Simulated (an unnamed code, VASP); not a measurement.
**Cross-check of BAs (honeycomb BAs, 1 layer) between VASP and the unnamed code**

One calculation is typed for both programs; each brings its own data sets. How far apart do they land? The structure shown is the end of the unnamed-code relaxation below.

Calculated with the unnamed code; plane waves, with VASP 6.6.1 beside it; PBE.

## (1) The structure

The cell holds 2 atoms: 1 As and 1 B. Its edges and angles: a = 3.384 Å, b = 3.384 Å, c = 16.000 Å, α = 90.0°, β = 90.0°, γ = 120.0°. Vacuum lies along c.

## (2) the unnamed code: relaxation, PBE

The unnamed code runs on its default PAW (the set named soft_2) files.

This run makes the geometry at which the two programs are then compared.

File input.yaml:

```yaml
crystal:
  lattice:
    - [3.39, 0.0, 0.0]
    - [-1.695, 2.9358261188, 0.0]
    - [0.0, 0.0, 16.0]
  atoms:
    - { symbol: As, position: [0.6666666667, 0.3333333333, 0.5] }
    - { symbol: B, position: [0.3333333333, 0.6666666667, 0.5] }
kpoints:
  mp_grid: { grid: [12, 12, 1] }
hamiltonian:
  xc: pbe
scf:
  occupations: { method: fermi_dirac, width: 0.05 }
  convergence: { dr2_threshold: 1.0e-08 }
efield:
  axis: 3
  dipole_correction: true
  ramp_position: 0.97
  ramp_width: 0.04
relax:
  f_tol: 0.01
  cell: { fix: [c, alpha, beta] }
output:
  write_potential: true
  write_density: true
  volumetric_format: npy
```

Run with:

```
$ dft run input.yaml --threads 4 --pin off --max-ram 8192MiB --backend cpu --events-out ev --progress --plain --runs-dir out
```

Numbers of over 12 decimals in the logs are rounded to 6 here.

Output:

```text
Warning: relax.cell: scf.convergence.dr2_threshold = 1e-8 eV is looser than the 2e-10 eV advised for a relaxation that steers and ends on the stress (1e-10 eV for each atom of the cell: 2). What an SCF threshold leaves in a stress goes as its square root, and in the free energy as the threshold itself, and one threshold admits the most on a small cell: [figures from the program's tests cut] Set scf.convergence.dr2_threshold to 2e-10 eV or tighter. The threshold is an SCF's pass mark: one that does not reach it within its budget of iterations ends unconverged, or closes short of it on a stop that the run arms, and scf.convergence.dr2_threshold's page says what that costs each kind of run
Engine: dft, aarch64-unknown-linux-gnu
Pseudopotentials: kind: paw
Pseudopotential: As, paw, valence charge 15, recommended cutoff 420 eV (normal), As.paw
Pseudopotential: B, paw, valence charge 3, recommended cutoff 420 eV (normal), B.paw
Functional definition: PBE
  parameter kappa = 0.804
  parameter beta = 0.066725
  exchange = pbe_x(kappa = kappa, mu = beta*pi^2/3)
  correlation = pbe_c(beta = beta)
Crystal: 2 atoms, lattice volume = 159.239 Å³
Basis set: ecut = 420 eV, 3149 PW (Γ), exchange–correlation on 48×48×216 points (8 copies of the dense FFT grid, shifted against one another)
Bands: 13, of which v1, the nominal top of the filled ones, is band 9 counted from 1 (8 counted from 0)
Symmetry: 6 space group operations
k-points: 19 of 144 (time reversal used)
Non-local potential: As, projectors of the file, l = 0: 2, l = 1: 2, l = 2: 3, l = 3: 1
Non-local potential: B, projectors of the file, l = 0: 2, l = 1: 2, l = 2: 1
PAW form: soft (Blöchl's): semilocal exchange-correlation on the pseudo side does not see the compensation charge
PAW one-centre angular grid: As, 590 points (default); XC on 64 Gauss nodes
PAW one-centre angular grid: B, 110 points (default); XC on 64 Gauss nodes
Initial density: superposition of atomic densities (neutral atoms: chi_scale 0, normalization atom), corrected by the library's trained network
Initial wavefunctions: pseudopotential atomic-orbital guess
Functional: x = pbe(κ = 0.804, μ = 0.219515), c = pbe(β = 0.066725)
SCF iter   1: F=—  HF=-5011.340226 eV  |F-HF|=—  |Δ(HF+E_count)|=         —  Δρ=1.32e-3  dr2=2.76e-3  ethr=1.77e-3  p=-0.000 e·Å  D=-4.46e-4 V/Å  ΔV_dip=0.01 eV  dr2_dipole=2.17e-7  V_vac-E_F(+/−)=4.54/4.53 eV  ⟨swp⟩=6.3  Hψ=1533  notcnv=0
efield: sawtooth ramp at fractional position 0.9700 (set: `efield.ramp_position`, or a place that a band, a saddle search or an elastic batch's reference lends), width 0.0400; the density the first Hamiltonian is built on has a dipole p = -0.000 e·Å; the dipole correction subtracts the counter field D = -4.46e-4 V/Å, which shifts the + side's vacuum level by +0.01 eV against the − side's; the planar-averaged density in the ramp window peaks in size at 4.4e-5 e/Å³
preconditioner: auto → none  [insulator: Δε(μ)=0.729 eV  Ē_g=10.916 eV  σ=0.050 eV  W_gap=1.00  n_scr=8 (ndim 8)  ℏωp=8.3 eV  f_vac=0.734  D(μ)=0.00/eV (n_scr^D=0)  ε∞_Penn≈1.6]
SCF iter   2: F=—  HF=-5011.342283 eV  |F-HF|=—  |Δ(HF+E_count)|=   2.06e-3  Δρ=4.97e-4  dr2=3.46e-4  ethr=1.53e-5  p=-0.000 e·Å  D=-9.47e-5 V/Å  ΔV_dip=0.00 eV  dr2_dipole=7.33e-9  V_vac-E_F(+/−)=4.53/4.53 eV  ⟨swp⟩=2.0  Hψ=528  notcnv=0
SCF iter   3: F=—  HF=-5011.342869 eV  |F-HF|=—  |Δ(HF+E_count)|=   5.86e-4  Δρ=2.55e-4  dr2=8.33e-5  ethr=1.92e-6  p=-0.000 e·Å  D=-1.58e-4 V/Å  ΔV_dip=0.00 eV  dr2_dipole=6.01e-8  V_vac-E_F(+/−)=4.54/4.53 eV  ⟨swp⟩=2.0  Hψ=379  notcnv=0
SCF iter   4: F=—  HF=-5011.343045 eV  |F-HF|=—  |Δ(HF+E_count)|=   1.76e-4  Δρ=2.43e-5  dr2=1.32e-6  ethr=4.63e-7  p=0.000 e·Å  D=1.47e-4 V/Å  ΔV_dip=-0.00 eV  dr2_dipole=1.41e-7  V_vac-E_F(+/−)=4.53/4.54 eV  ⟨swp⟩=2.0  Hψ=391  notcnv=0
SCF iter   5: F=—  HF=-5011.343046 eV  |F-HF|=—  |Δ(HF+E_count)|=   9.51e-7  Δρ=1.32e-5  dr2=3.96e-7  ethr=7.35e-9  p=-0.000 e·Å  D=-8.96e-5 V/Å  ΔV_dip=0.00 eV  dr2_dipole=5.65e-8  V_vac-E_F(+/−)=4.54/4.53 eV  ⟨swp⟩=2.4  Hψ=413  notcnv=0
SCF iter   6: F=—  HF=-5011.343046 eV  |F-HF|=—  |Δ(HF+E_count)|=   1.02e-7  Δρ=6.07e-6  dr2=1.35e-7  ethr=2.20e-9  p=0.000 e·Å  D=6.00e-5 V/Å  ΔV_dip=-0.00 eV  dr2_dipole=2.39e-8  V_vac-E_F(+/−)=4.54/4.54 eV  ⟨swp⟩=3.0  Hψ=433  notcnv=0
SCF iter   7: F=—  HF=-5011.343046 eV  |F-HF|=—  |Δ(HF+E_count)|=   4.49e-9  Δρ=2.56e-6  dr2=2.13e-8  ethr=7.52e-10  p=0.000 e·Å  D=2.34e-5 V/Å  ΔV_dip=-0.00 eV  dr2_dipole=3.55e-9  V_vac-E_F(+/−)=4.54/4.54 eV  ⟨swp⟩=2.0  Hψ=281  notcnv=0
[...]
preconditioner: auto → none  [insulator: Δε(μ)=0.753 eV  Ē_g=10.974 eV  σ=0.050 eV  W_gap=1.00  n_scr=8 (ndim 8)  ℏωp=8.3 eV  f_vac=0.730  D(μ)=0.00/eV (n_scr^D=0)  ε∞_Penn≈1.6]
SCF iter   2: F=—  HF=-5011.343326 eV  |F-HF|=—  |Δ(HF+E_count)|=   2.66e-5  Δρ=6.99e-5  dr2=1.02e-5  ethr=5.21e-7  p=-0.000 e·Å  D=-4.86e-6 V/Å  ΔV_dip=0.00 eV  dr2_dipole=1.64e-10  V_vac-E_F(+/−)=4.53/4.53 eV  ⟨swp⟩=2.0  Hψ=318  notcnv=0
SCF iter   3: F=—  HF=-5011.343323 eV  |F-HF|=—  |Δ(HF+E_count)|=   2.80e-6  Δρ=2.03e-5  dr2=5.80e-7  ethr=5.64e-8  p=0.000 e·Å  D=2.70e-6 V/Å  ΔV_dip=-0.00 eV  dr2_dipole=4.47e-11  V_vac-E_F(+/−)=4.53/4.53 eV  ⟨swp⟩=2.0  Hψ=319  notcnv=0
SCF iter   4: F=—  HF=-5011.343323 eV  |F-HF|=—  |Δ(HF+E_count)|=   4.42e-7  Δρ=6.04e-6  dr2=3.84e-8  ethr=3.22e-9  p=-0.000 e·Å  D=-4.03e-6 V/Å  ΔV_dip=0.00 eV  dr2_dipole=1.17e-10  V_vac-E_F(+/−)=4.53/4.53 eV  ⟨swp⟩=2.2  Hψ=329  notcnv=0
SCF iter   5: F=-5011.343323 eV  HF=-5011.343323 eV  |F-HF|=2.07e-10  |Δ(HF+E_count)|=   8.49e-9  Δρ=1.42e-6  dr2=3.23e-9  ethr=5.56e-11  p=0.000 e·Å  D=6.84e-6 V/Å  ΔV_dip=-0.00 eV  dr2_dipole=3.03e-10  V_vac-E_F(+/−)=4.53/4.53 eV  ⟨swp⟩=8.6  Hψ=1338  notcnv=0
SCF 2 converged in 5 iterations: F = -5011.343323 eV  dr2 = 3.23e-9
relax step   2: F+E_penalty+E_count = -5011.34332261 eV  Δ(F+E_penalty+E_count) = -2.765e-4 eV  max|allowed force component| = 6.660e-6 eV/Å  Δτ_max = 0.0000 Å  P = -0.047 GPa  Ω = 158.919 Å³  energy of the carried Pulay correction = +3.509e-5 eV  fix = [c, alpha, beta]  reactions: c +0.000 GPa  (5 SCF iters, accepted)
[...]
relax step   3: F+E_penalty+E_count = -5011.34339669 eV  Δ(F+E_penalty+E_count) = -7.408e-5 eV  max|allowed force component| = 6.225e-6 eV/Å  Δτ_max = 0.0000 Å  P = +0.000 GPa  Ω = 158.693 Å³  energy of the carried Pulay correction = +5.980e-5 eV  fix = [c, alpha, beta]  reactions: c +0.000 GPa  (5 SCF iters, accepted)
[...]
relax step   4: F+E_penalty+E_count = -5011.34334337 eV  Δ(F+E_penalty+E_count) = +5.332e-5 eV  max|allowed force component| = 1.750e-5 eV/Å  Δτ_max = 0.0000 Å  P = +0.000 GPa  Ω = 158.693 Å³  fix = [c, alpha, beta]  reactions: c +0.000 GPa  stress off target by 2.19e-5 GPa on what of the cell is left free  SCF on the basis re-selected at this cell (its energy is not comparable with the rows above)  (2 SCF iters)
basis re-selected at this cell: Δ(F+E_penalty+E_count) = +5.332e-5 eV, ΔP = -0.000 GPa vs the last step (what re-selecting the basis moved, of the pressure what is left beyond the Pulay correction that the steps carried, after the strain that the cell walked since its last selection, with what the two solves' SCF thresholds leave and, on support functions, any second-order correction that the steps lacked; it is no m [...]
SCF converged after 2 iterations
Free energy (F): -5011.343343 eV
Harris-Foulkes:  -5011.343343 eV  (|F-HF|=4.03e-10)
Internal energy: -5011.343331 eV  (E = F + TS)
E sigma→0 (E₀):  -5011.343337 eV
Entropy (-TS):   -0.000012 eV (-0.006 meV/atom)
Fermi energy:    -1.832740 eV
Dipole field:    D = 0.000026 V/Å  (p = 0.000023 e·Å, saw-weighted, corrected)
Work function:   Φ+ = 4.5291 eV   Φ− = 4.5295 eV
Levels:          The Fermi level and band energies are counted from a zero that moves with the ramp; work functions are not
--- Per-component energies (eV) ---
  E_band       = -443.256293
  E_kinetic    = 149.268645
  E_local      = -8005.179236  (includes V_loc(G=0)·N_el)
  E_nonlocal   = -657.571307
  E_hartree    = 3979.138450
  E_xc         = -109.689194
  E_vxc        = -115.216509  (∫ρ·V_xc dr)
  E_paw        = -1915.168343  (= ΣΔE_a)
  E_vpaw       = 227.164274  (= ΣTr[D̂ρ^β])
  E_aug_tail   = 0.000004  (compensation charges beyond the density's cutoff)
  E_efield     = 0.000000  (sawtooth field / dipole correction)
  E_vefield    = -0.000075  (∫n·V_field dr)
  E_ewald      = 1547.857649
  E_smearing   = -0.000012  (= −TS)
  E_closure    = -0.000000  (closes the sum)
  Σ components = -5011.343343   (vs F -5011.343343, Δ=0.00e0)
--- Forces (eV/Å), atoms counted from 1 ---
  atom   1  As     0.00000000     0.00000000    -0.00000434
  atom   2  B      0.00000000    -0.00000000    -0.00003934
  max |Σ_I F_I| component: 4.37e-5 eV/Å
--- Stress (GPa, compression-positive) ---
       -0.000022       0.000000       0.000000
        0.000000      -0.000022       0.000000
        0.000000       0.000000       0.000233
  P = ⅓ Tr σ = 0.0001 GPa (0.001 kbar)
--- Band table (eV; the first three rows and the last of 19) ---
  k-point 0: bands = [... 5 lower, -16.0320, -6.1285, -3.7456, -3.7456, 1.3912, 1.5821, 2.5162, 2.6078]
  k-point 1: bands = [... 5 lower, -15.9361, -6.0198, -4.3802, -3.9551, 1.5227, 1.7334, 2.6324, 2.8658]
  k-point 2: bands = [... 5 lower, -15.6517, -5.7574, -5.6968, -4.4408, 1.4348, 1.9119, 2.9674, 3.4925]
  k-point 18: bands = [... 5 lower, -13.1465, -10.1005, -8.1925, -2.2120, -1.4535, 4.2086, 4.3949, 6.2671]
--- Relaxed structure (3 steps of the walk, 3 accepted, 1 SCFs on fresh bases) ---
  F+E_penalty+E_count = -5011.34334337 eV   max|allowed force component| = 1.750e-5 eV/Å   (the final SCF, on the basis selected at the relaxed cell)
  cell:  # Å, volume = 158.6931 Å³
    - [3.384183, -4.305783123402639e-19, 0]
    - [-1.692091, 2.930788, 0]
    - [0, 0, 16.0]
  atoms:
    - { symbol: As, position: [0.666667, 0.333333, 0.500000] }
    - { symbol: B, position: [0.333333, 0.666667, 0.500000] }
```

Run time: 3.9 s. Hardware: 4 threads of Arm Neoverse V1, shared host; peak memory 0.41 GiB.

## (3) VASP: single point, PBE

The same cell, functional, mesh and smearing now go to VASP, with its own data sets.

Lines of VASP's logs that name or quote its potential files are left out.

File INCAR:

```
SYSTEM = BAs
PREC = Accurate
ENCUT = 500
EDIFF = 1E-06
NELM = 120
ISMEAR = -1
SIGMA = 0.05
LREAL = .FALSE.
ALGO = Normal
GGA = PE
NBANDS = 10
LORBIT = 11
LWAVE = .FALSE.
LCHARG = .FALSE.
ISIF = 2
LDIPOL = .TRUE.
IDIPOL = 3
DIPOL = 0.5 0.5 0.5
LVHAR = .TRUE.
LASPH = .TRUE.
GGA_COMPAT = .FALSE.
EFERMI = MIDGAP
NELMDL = -8
```

File POSCAR:

```
BAs
1.0
    3.3841825430      0.0000000000      0.0000000000
   -1.6920912715      2.9307880533      0.0000000000
    0.0000000000      0.0000000000     16.0000000000
As B
1 1
Direct
    0.6666666667      0.3333333333      0.4999998488
    0.3333333334      0.6666666666      0.4999998488
```

File KPOINTS:

```
Automatic mesh
0
Gamma
12 12 1
0 0 0
```

The projector-augmented-wave data sets are As and B (PBE family, release 64).

Run with:

```
$ mpirun -np 1 vasp_std
```

Output:

```text
[banner, memory and clock lines left out]
running    1 mpi-ranks, on    1 nodes
 distrk:  each k-point on    1 cores,    1 groups
 distr:  one band on    1 cores,    1 groups

 POSCAR found type information on POSCAR AsB
 POSCAR found :  2 types and       2 ions
 LDA part: xc-table for (Slater+PW92), standard interpolation
 POSCAR, INCAR and KPOINTS ok, starting setup
 FFT: planning ... GRIDC
 FFT: planning ... GRID_SOFT
 FFT: planning ... GRID
 WAVECAR not read
 entering main loop
       N       E                     dE             d eps       ncg     rms          rms(c)
DAV:   1     0.445527467726E+02    0.44553E+02   -0.23932E+03   380   0.506E+02
DAV:   2    -0.737552291010E+01   -0.51928E+02   -0.47582E+02   542   0.930E+01
DAV:   3    -0.112944057455E+02   -0.39189E+01   -0.39120E+01   496   0.344E+01
DAV:   4    -0.113318197315E+02   -0.37414E-01   -0.37407E-01   620   0.396E+00
DAV:   5    -0.113320149207E+02   -0.19519E-03   -0.19518E-03   524   0.196E-01
DAV:   6    -0.113320155722E+02   -0.65149E-06   -0.65142E-06   580   0.122E-02
DAV:   7    -0.113320155828E+02   -0.10594E-07   -0.10803E-07   568   0.116E-03
DAV:   8    -0.113320155836E+02   -0.76034E-09   -0.37636E-10   486   0.687E-05    0.491E+00
DAV:   9    -0.107418140113E+02    0.59020E+00   -0.26807E+00   454   0.596E+00    0.239E+00
DAV:  10    -0.106689450008E+02    0.72869E-01   -0.11618E-01   544   0.192E+00    0.111E+00
DAV:  11    -0.106441958103E+02    0.24749E-01   -0.56588E-02   508   0.113E+00    0.193E-01
DAV:  12    -0.106434224745E+02    0.77334E-03   -0.13374E-03   574   0.191E-01    0.123E-01
DAV:  13    -0.106420084881E+02    0.14140E-02   -0.10570E-03   496   0.173E-01    0.669E-02
DAV:  14    -0.106420606808E+02   -0.52193E-04   -0.68881E-05   428   0.384E-02    0.465E-02
DAV:  15    -0.106423764921E+02   -0.31581E-03   -0.56370E-04   392   0.888E-02    0.354E-02
DAV:  16    -0.106424960415E+02   -0.11955E-03   -0.65744E-05   462   0.344E-02    0.616E-03
DAV:  17    -0.106426348821E+02   -0.13884E-03   -0.10672E-05   508   0.146E-02    0.167E-02
DAV:  18    -0.106428539458E+02   -0.21906E-03   -0.37227E-05   414   0.219E-02    0.109E-02
DAV:  19    -0.106428879949E+02   -0.34049E-04   -0.33852E-06   488   0.770E-03    0.584E-03
DAV:  20    -0.106429181488E+02   -0.30154E-04   -0.24886E-06   428   0.579E-03    0.213E-03
DAV:  21    -0.106429249868E+02   -0.68380E-05   -0.47945E-07   456   0.264E-03    0.233E-03
DAV:  22    -0.106429263656E+02   -0.13787E-05   -0.66844E-08   440   0.100E-03    0.205E-04
DAV:  23    -0.106429268053E+02   -0.43978E-06   -0.14325E-08   452   0.374E-04
   1 F= -.10642927E+02 E0= -.10642920E+02  d E =-.131823E-04
```

Hardware: 1 MPI rank of Intel Xeon Platinum 8488C (Sapphire Rapids), shared host.

Parts of OUTCAR (step 3):

```text
ion  position               nearest neighbor table
   1  0.667  0.333  0.500-   2 1.95   2 1.95   2 1.95
   2  0.333  0.667  0.500-   1 1.95   1 1.95   1 1.95

  LATTYP: Found a hexagonal cell.
 ALAT       =     3.3841825430
 C/A-ratio  =     4.7278773520

 Subroutine GETGRP returns: Found 12 space group operations
 (whereof 12 operations were pure point group operations)

The static configuration has the point symmetry D_3h.

 Found     19 irreducible k-points:

   k-points           NKPTS =     19   k-points in BZ     NKDIM =     19   number of bands    NBANDS=     10

   dimension x,y,z NGX =    28 NGY =   28 NGZ =  120
   dimension x,y,z NGXF=    56 NGYF=   56 NGZF=  240

   ENCUT  =  500.0 eV  36.75 Ry    6.06 a.u.   6.17  6.17 29.17*2*pi/ulx,y,z

   NELECT =       8.0000    total number of electrons

 k-points in reciprocal lattice and weights: Automatic mesh
   0.00000000  0.00000000  0.00000000       0.007
   0.08333333  0.00000000  0.00000000       0.042
   0.16666667 -0.00000000  0.00000000       0.042
   0.25000000 -0.00000000  0.00000000       0.042
   0.33333333  0.00000000  0.00000000       0.042
   0.41666667 -0.00000000  0.00000000       0.042
   0.50000000 -0.00000000  0.00000000       0.021
   0.08333333  0.08333333  0.00000000       0.042
   0.16666667  0.08333333  0.00000000       0.083
[...]
0.33333333  0.25000000  0.00000000       0.083
   0.33333333  0.33333333  0.00000000       0.014

 dipolmoment           0.000000      0.000000      0.000021 electrons x Angstroem

 average (electrostatic) potential at core
       1 -57.6395       2 -36.1886

 E-fermi :  -2.6906

 k-point     1 :       0.0000    0.0000    0.0000
  band No.  band energies     occupation
      1     -16.8808      2.00000
      2      -6.9888      2.00000
      3      -4.5948      2.00000
      4      -4.5948      2.00000
      5       0.5321      0.00000
      6       0.7397      0.00000
      7       1.6655      0.00000
      8       1.7466      0.00000
      9       1.7466      0.00000
    ...

 k-point     2 :       0.0833    0.0000    0.0000
  band No.  band energies     occupation
      1     -16.7847      2.00000
      2      -6.8800      2.00000
      3      -5.2297      2.00000
      4      -4.8048      2.00000
      5       0.6623      0.00000
      6       0.8856      0.00000
      7       1.7816      0.00000
      8       2.0091      0.00000
      9       2.1665      0.00000
    ...

 k-point     3 :       0.1667   -0.0000    0.0000
  band No.  band energies     occupation
      1     -16.4997      2.00000
      2      -6.6081      2.00000
      3      -6.5569      2.00000
      4      -5.2916      2.00000
      5       0.5791      0.00000
      6       1.0532      0.00000
      7       2.1156      0.00000
      8       2.6358      0.00000
      9       3.0220      0.00000
    ...

  Total        0.1922500      0.1922500     -0.0047201      0.0000000      0.0000000     -0.0000000
  in kB        1.9409697      1.9409697     -0.0476541      0.0000000      0.0000000     -0.0000000
  external PRESSURE =       1.2780951 kB  Pullay stress =       0.0000000 kB

  energy-cutoff  :      500.00
  volume of cell :      158.69
      direct lattice vectors                 reciprocal lattice vectors
     3.384182543  0.000000000  0.000000000     0.295492334  0.170602579  0.000000000
    -1.692091272  2.930788053  0.000000000     0.000000000  0.341205158  0.000000000
     0.000000000  0.000000000 16.000000000     0.000000000  0.000000000  0.062500000

 POSITION                                       TOTAL-FORCE (eV/Angst)
 -----------------------------------------------------------------------------------
      1.69209      0.97693      8.00000         0.000000      0.000000      0.000000
      0.00000      1.95386      8.00000        -0.000000      0.000000      0.000000
 -----------------------------------------------------------------------------------
    total drift:                               -0.000000      0.000000      0.002019

  FREE ENERGIE OF THE ION-ELECTRON SYSTEM (eV)
  ---------------------------------------------------
  free  energy   TOTEN  =       -10.6429268053 eV

  energy  without entropy=      -10.6429136230  energy(sigma->0) =      -10.64292021

 vacuum level on the upper side and lower side of the slab         1.836         1.836

 total charge
# of ion       s       p       d       tot
------------------------------------------
    1        1.166   1.709   0.071   2.945
    2        0.682   1.155   0.000   1.837
--------------------------------------------------
tot          1.848   2.864   0.071   4.782

[... 3 further parts left out ...]
```

## (4) Comparison

Known differences besides the potentials themselves: the data sets hold 18 valence electrons in the unnamed code (on its default PAW (the set named soft_2) files) and 8 in VASP; the cutoff is 420 eV in the unnamed code and 500 eV in VASP; the unnamed code's pressure holds a Pulay correction, VASP's none. Total energies have different zeros and are not compared.

The two programs side by side:

```csv
quantity,unnamed code,VASP,difference
pressure (GPa),0.00,0.13,-0.13
gap on the k mesh (eV),0.758,0.749,+0.009
```

A gap on the mesh is an upper bound, since the band edges may lie between its points. Where the cell holds vacuum, a pressure given here is an average over it and none of the material.

## (5) What came out

```yaml
difference_in_gap_on_the_k_mesh_single_point_pbe: 0.0095 eV
```

What this shows: The difference in gap on the k mesh is 0.0095 eV (single point, PBE), within the 0.08 eV picked in this series as the mark of a large difference. The data sets hold unlike numbers of valence electrons (18 in the unnamed code and 8 in VASP), so part of the differences may come from the potentials. Such differences can come from data sets, numerical settings and the points named under the comparisons, not from the functional's error against experiment.

[Lines on the potential files, build, host, timing and source positions are cut from VASP's logs without a mark.]

[Logs are printed without paths, hosts, clocks, repeated set-up lines and the standing remarks that a program may print on its own settings, such as how far it seeks lower states.]

[Hosts, paths, dates, database ids (printed as entryN), source tags and the programs' standing remarks are cut or masked in the printed files.]

[VASP runs that did not converge can be left out without a line of their own.]
